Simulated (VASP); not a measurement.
Output of a VASP run:

**OSZICAR**
```
       N       E                     dE             d eps       ncg     rms          rms(c)
DAV:   1     0.248487413033E+03    0.24849E+03   -0.16555E+04  2016   0.139E+03
DAV:   2    -0.144371599366E+02   -0.26292E+03   -0.25332E+03  2329   0.331E+02
DAV:   3    -0.258432764703E+02   -0.11406E+02   -0.10942E+02  2212   0.748E+01
DAV:   4    -0.260893954488E+02   -0.24612E+00   -0.24548E+00  2268   0.109E+01
DAV:   5    -0.260954643483E+02   -0.60689E-02   -0.60672E-02  2253   0.177E+00    0.248E+01
DAV:   6    -0.298998339581E+02   -0.38044E+01   -0.46162E+01  2414   0.113E+02    0.274E+01
DAV:   7    -0.239858538726E+02    0.59140E+01   -0.12419E+01  2560   0.106E+02    0.956E+00
DAV:   8    -0.242356737486E+02   -0.24982E+00   -0.22839E+00  2602   0.139E+01    0.956E+00
DAV:   9    -0.240691194009E+02    0.16655E+00   -0.21230E+00  2642   0.182E+01    0.452E+00
DAV:  10    -0.240232224162E+02    0.45897E-01   -0.73445E-02  2632   0.556E+00    0.235E+00
DAV:  11    -0.240185742365E+02    0.46482E-02   -0.43328E-03  2742   0.758E-01    0.203E+00
DAV:  12    -0.240084666993E+02    0.10108E-01   -0.47530E-03  2742   0.147E+00    0.109E+00
DAV:  13    -0.240078532514E+02    0.61345E-03   -0.48295E-04  2786   0.221E-01    0.930E-01
DAV:  14    -0.240061632027E+02    0.16900E-02   -0.98150E-04  2772   0.583E-01    0.460E-01
DAV:  15    -0.240057017602E+02    0.46144E-03   -0.52430E-04  2954   0.359E-01    0.161E-01
DAV:  16    -0.240056555641E+02    0.46196E-04   -0.10330E-04  2968   0.141E-01    0.448E-02
DAV:  17    -0.240056552897E+02    0.27442E-06   -0.15852E-05  2647   0.771E-02    0.953E-03
DAV:  18    -0.240056559690E+02   -0.67931E-06   -0.13262E-06  1058   0.155E-02
   1 F= -.24005656E+02 E0= -.24004524E+02  d E =-.339537E-02  mag=     0.8946
```

**OUTCAR**
```
------------------------ aborting loop because EDIFF is reached ----------------------------------------
  FORCE on cell =-STRESS in cart. coord.  units (eV):
  Direction    XX          YY          ZZ          XY          YZ          ZX
  --------------------------------------------------------------------------------------
  Total        1.2675209      1.2675209      1.2675209     -0.0000000      0.0000000      0.0000000
  in kB       35.4469639     35.4469639     35.4469639     -0.0000000      0.0000000      0.0000000
  external PRESSURE =      35.4469639 kB  Pullay stress =       0.0000000 kB
  volume of cell :       57.29
      direct lattice vectors                 reciprocal lattice vectors
     3.855040000  0.000000000  0.000000000     0.259400681  0.000000000  0.000000000
     0.000000000  3.855040000  0.000000000     0.000000000  0.259400681  0.000000000
     0.000000000  0.000000000  3.855040000     0.000000000  0.000000000  0.259400681
 POSITION                                       TOTAL-FORCE (eV/Angst)
 -----------------------------------------------------------------------------------
      0.00000      0.00000      0.00000         0.000000      0.000000      0.000000
      0.00000      1.92752      1.92752         0.000000      0.000000      0.000000
      1.92752      0.00000      1.92752         0.000000      0.000000      0.000000
      1.92752      1.92752      0.00000         0.000000      0.000000      0.000000
 -----------------------------------------------------------------------------------
    total drift:                                0.000000      0.000000      0.000000
  FREE ENERGIE OF THE ION-ELECTRON SYSTEM (eV)
  ---------------------------------------------------
  free  energy   TOTEN  =       -24.0056559690 eV

  energy  without entropy=      -24.0022605978  energy(sigma->0) =      -24.00452418

 total charge

# of ion       s       p       d       tot
------------------------------------------
    1        0.391   0.409   8.320   9.120
    2        0.667   0.623   8.035   9.326
    3        0.667   0.623   8.035   9.326
    4        0.667   0.623   8.035   9.326
--------------------------------------------------
tot          2.393   2.279  32.425  37.097

 magnetization (x)

# of ion       s       p       d       tot
------------------------------------------
    1       -0.002  -0.001   0.580   0.578
    2       -0.002  -0.008   0.118   0.108
    3       -0.002  -0.008   0.118   0.108
    4       -0.002  -0.008   0.118   0.108
--------------------------------------------------
tot         -0.008  -0.024   0.935   0.902
```
(Selected blocks of OUTCAR.)

File POSCAR:
```
NiPt3
1
    3.8550400000     0.0000000000     0.0000000000
    0.0000000000     3.8550400000     0.0000000000
    0.0000000000     0.0000000000     3.8550400000
Ni Pt
1 3
Direct
  0.0000000000   0.0000000000   0.0000000000
  0.0000000000   0.5000000000   0.5000000000
  0.5000000000   0.0000000000   0.5000000000
  0.5000000000   0.5000000000   0.0000000000
```

Question: Write an INCAR and KPOINTS that could have produced this output.

Answer: Several could match; the one computed here: the input of the run itself, PBE GGA, plane waves, VASP's PBE PAW potentials (set 64).

### KPOINTS
```
Automatic mesh
0
Gamma
6 6 6
0 0 0
```

INCAR:
```
! general
SYSTEM   =  NiPt3
PREC     =  Accurate
ENCUT    =  400
LREAL    =  .FALSE.
LASPH    =  .TRUE.

! electronic loop
EDIFF    =  1E-6
NELM     =  100
ALGO     =  Normal
LMAXMIX  =  6

! smearing
ISMEAR   =  1
SIGMA    =  0.1

! functional
GGA      =  PE

! spin
ISPIN    =  2

! ions
ISIF     =  2

! output
LWAVE    =  .FALSE.
LCHARG   =  .FALSE.
LORBIT   =  10
```

POTCAR, in this order: Ni Pt (PBE.64 set). Program: vasp_std. The INCAR's line for the spin-polarised start is left out here.

The run has a spin-polarised start.

The structure comes from a computed database's NiPt3 entry (Pm-3m); how it stands against other phases isn't given here. The cell was not relaxed at this level.
